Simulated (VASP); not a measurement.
All values below come from PBE GGA with D3 dispersion (Becke-Johnson damping), VASP's PBE PAW potentials (set 64) (plane waves; VASP 6.6.1).

VASP ran on this input.

INCAR:
```
ALGO=Normal
DIPOL=0.5 0.5 0.5
EDIFF=1E-6
ENCUT=350
GGA=PE
IDIPOL=3
ISMEAR=1
IVDW=12
LASPH=.TRUE.
LCHARG=.FALSE.
LDIPOL=.TRUE.
LMAXMIX=4
LORBIT=11
LREAL=Auto
LVHAR=.TRUE.
LWAVE=.FALSE.
NELM=100
NELMIN=4
PREC=Normal
SIGMA=0.1
SYMPREC=1E-4
SYSTEM=MoS2 on Pd
```

### POSCAR
```
MoS2 on Pd
1
    5.4732800000     0.0000000000     0.0000000000
   -2.7366400000     4.7400000000     0.0000000000
    0.0000000000     0.0000000000    27.8110780000
Pd Mo S
16 3 6
Direct
  0.9999829899   0.0000525012   0.2758527513
  0.1666670000   0.3333330000   0.3583510730
  0.3369236093   0.1708683480   0.4398953785
  0.0075256206   0.0002504921   0.5221401887
  0.0000695113   0.5000170101   0.2758527513
  0.1663598475   0.8335675686   0.3584695297
  0.3291316520   0.6660562613   0.4398953785
  0.9927248714   0.4924743794   0.5221401887
  0.5000000000   0.0000000000   0.2763096596
  0.6672087211   0.3336401525   0.3584695297
  0.8339437387   0.1630763907   0.4398953785
  0.5000000000   0.0000000000   0.5219409660
  0.4999474988   0.4999304887   0.2758527513
  0.6664324314   0.8327912789   0.3584695297
  0.8333330000   0.6666670000   0.4396418183
  0.4997495079   0.5072751286   0.5221401887
  0.4999259844   0.3335462364   0.6588016980
  0.8336202521   0.0000740156   0.6588016980
  0.1664537636   0.6663797479   0.6588016980
  0.4999873732   0.6664455911   0.7149853687
  0.5000041900   0.6659065270   0.6019035795
  0.8335544089   0.3335417821   0.7149853687
  0.8340934730   0.3340976630   0.6019035795
  0.1664582179   0.0000126268   0.7149853687
  0.1659023370   0.9999958100   0.6019035795
```

File KPOINTS:
```
Regular mesh
0
G
5 5 1
0 0 0
```

POTCAR, in this order: Pd Mo S (PBE.64 set). Program: vasp_std. Read from the step before: WAVECAR.

The resulting files:

OSZICAR:
```
       N       E                     dE             d eps       ncg     rms          rms(c)
DAV:   1    -0.145323198140E+03   -0.14532E+03   -0.23762E-03  1624   0.214E-01    0.273E-01
DAV:   2    -0.145340818785E+03   -0.17621E-01   -0.80863E-02  1608   0.121E+00    0.148E+00
DAV:   3    -0.145335110914E+03    0.57079E-02   -0.17778E-01  1776   0.142E+00    0.115E+00
DAV:   4    -0.145322102114E+03    0.13009E-01   -0.44183E-02  1616   0.768E-01    0.139E-01
DAV:   5    -0.145322406548E+03   -0.30443E-03   -0.13112E-03  1496   0.140E-01    0.423E-02
DAV:   6    -0.145322477395E+03   -0.70848E-04   -0.19979E-04  1520   0.543E-02    0.325E-02
DAV:   7    -0.145322485720E+03   -0.83253E-05   -0.67365E-05  1448   0.368E-02    0.169E-02
DAV:   8    -0.145322485136E+03    0.58418E-06   -0.90571E-06  1256   0.131E-02
   1 F= -.15823096E+03 E0= -.15822371E+03  d E =-.217501E-01
```

File OUTCAR:
```
------------------------ aborting loop because EDIFF is reached ----------------------------------------
 Edisp (eV)  -12.90848
  FORCE on cell =-STRESS in cart. coord.  units (eV):
  Direction    XX          YY          ZZ          XY          YZ          ZX
  --------------------------------------------------------------------------------------
  Total      -5.67619    -5.67619    -1.12528     0.00000     0.00000     0.00000
  in kB     -12.60444   -12.60445    -2.49878     0.00001     0.00000     0.00000
  external pressure =       -9.24 kB  Pullay stress =        0.00 kB
  volume of cell :      721.51
      direct lattice vectors                 reciprocal lattice vectors
     5.473280000  0.000000000  0.000000000     0.182705800  0.105485232  0.000000000
    -2.736640000  4.740000000  0.000000000     0.000000000  0.210970464  0.000000000
     0.000000000  0.000000000 27.811078000     0.000000000  0.000000000  0.035956895
 POSITION                                       TOTAL-FORCE (eV/Angst)
 -----------------------------------------------------------------------------------
      5.47304      0.00025      7.67176        -0.003369      0.003847     -0.005109
      0.00000      1.58000      9.96613        -0.000000     -0.000000     -0.012020
      1.37647      0.80992     12.23396         0.009405     -0.005537     -0.005849
      0.04050      0.00119     14.52128        -0.002484     -0.001122     -0.006989
     -1.36799      2.37008      7.67176         0.005016      0.000994     -0.005109
     -1.37064      3.95111      9.96942        -0.000509      0.001114     -0.020773
     -0.02133      3.15711     12.23396         0.000093      0.010913     -0.005849
      4.08574      2.33433     14.52128         0.000271      0.002712     -0.006989
      2.73664      0.00000      7.68447        -0.000000     -0.000000     -0.012933
      2.73877      1.58145      9.96942         0.001219     -0.000116     -0.020773
      4.11813      0.77298     12.23396        -0.009498     -0.005376     -0.005849
      2.73664      0.00000     14.51574        -0.000000     -0.000000      0.009960
      1.36822      2.36967      7.67176        -0.001647     -0.004841     -0.005109
      1.36852      3.94743      9.96942        -0.000710     -0.000997     -0.020773
      2.73664      3.16000     12.22691        -0.000000     -0.000000     -0.023832
      1.34704      2.40448     14.52128         0.002214     -0.001591     -0.006989
      1.82344      1.58101     18.32199         0.009089     -0.013585      0.016087
      4.56243      0.00035     18.32199        -0.016309     -0.001079      0.016087
     -0.91259      3.15864     18.32199         0.007220      0.014664      0.016087
      0.91275      3.15895     19.88451        -0.002448      0.006777      0.017748
      0.91432      3.15640     16.73959         0.004161     -0.005635      0.017827
      3.64949      1.58099     19.88451        -0.004645     -0.005509      0.017748
      3.65092      1.58362     16.73959         0.002800      0.006421      0.017827
      0.91104      0.00006     19.88451         0.007093     -0.001268      0.017748
     -1.82860      4.73998     16.73959        -0.006960     -0.000786      0.017827
 -----------------------------------------------------------------------------------
    total drift:                                0.000026      0.000017     -0.013089
  FREE ENERGIE OF THE ION-ELECTRON SYSTEM (eV)
  ---------------------------------------------------
  free  energy   TOTEN  =      -158.2309623745 eV

  energy  without entropy=     -158.2092123152  energy(sigma->0) =     -158.22371235

 total charge

# of ion       s       p       d       tot
------------------------------------------
    1        0.472   0.349   8.491   9.312
    2        0.480   0.471   8.467   9.418
    3        0.488   0.472   8.477   9.437
    4        0.472   0.465   8.542   9.479
    5        0.472   0.349   8.491   9.312
    6        0.480   0.470   8.472   9.422
    7        0.488   0.472   8.477   9.437
    8        0.472   0.465   8.542   9.479
    9        0.472   0.352   8.490   9.314
   10        0.480   0.470   8.472   9.422
   11        0.488   0.472   8.477   9.437
   12        0.443   0.399   8.567   9.409
   13        0.472   0.349   8.491   9.312
   14        0.480   0.470   8.472   9.422
   15        0.490   0.472   8.482   9.443
   16        0.472   0.465   8.542   9.479
   17        0.415   0.598   4.444   5.457
   18        0.415   0.598   4.444   5.457
   19        0.415   0.598   4.444   5.457
   20        1.364   2.334   0.000   3.698
   21        1.353   2.325   0.000   3.677
   22        1.364   2.334   0.000   3.698
   23        1.353   2.325   0.000   3.677
   24        1.364   2.334   0.000   3.698
   25        1.353   2.325   0.000   3.677
--------------------------------------------------
tot         17.017  22.732 149.283 189.032
```
(Selected blocks of OUTCAR.)

File OUTCAR:
```
 val. band max:        2.2419163191   @ k =   0.2000  -0.0000   0.0000

 cond. band min:       2.2794006178   @ k =   0.2000   0.2000   0.0000


 Fermi energy:         2.2441578665

 k-point     1 :       0.0000    0.0000    0.0000
  band No.  band energies     occupation
      1     -13.1872      2.00000
      2     -11.8962      2.00000
      3     -11.2165      2.00000
      4     -11.2165      2.00000
      5     -10.5931      2.00000
      6     -10.5931      2.00000
      7      -5.2087      2.00000
      8      -4.4311      2.00000
      9      -4.4302      2.00000
     10      -4.3142      2.00000
     11      -3.8025      2.00000
     12      -3.8025      2.00000
     13      -3.6947      2.00000
     14      -3.6947      2.00000
     15      -3.3356      2.00000
     16      -3.1726      2.00000
     17      -3.1540      2.00000
     18      -2.9332      2.00000
     19      -2.8630      2.00000
     20      -2.8630      2.00000
     21      -2.8516      2.00000
     22      -2.7229      2.00000
     23      -2.6797      2.00000
     24      -2.6795      2.00000
     25      -2.6795      2.00000
     26      -2.5443      2.00000
     27      -2.5443      2.00000
     28      -2.5300      2.00000
     29      -2.4341      2.00000
     30      -2.4242      2.00000
     31      -2.4242      2.00000
     32      -2.2000      2.00000
     33      -2.2000      2.00000
     34      -2.1892      2.00000
     35      -2.0334      2.00000
     36      -2.0334      2.00000
     37      -1.6775      2.00000
     38      -1.6002      2.00000
     39      -1.6002      2.00000
     40      -1.5219      2.00000
     41      -1.3688      2.00000
     42      -1.3688      2.00000
     43      -1.2760      2.00000
     44      -1.2760      2.00000
     45      -0.9693      2.00000
     46      -0.7569      2.00000
     47      -0.7569      2.00000
     48      -0.7563      2.00000
     49      -0.6851      2.00000
     50      -0.5795      2.00000
     51      -0.5795      2.00000
...
```

The cell is a stack of two materials, a MoS2 monolayer and a Pd slab, on one in-plane lattice. It is a metal: the "val. band max" and "cond. band min" lines only give the levels nearest the Fermi energy on the coarse 5×5 mesh, not a band gap.
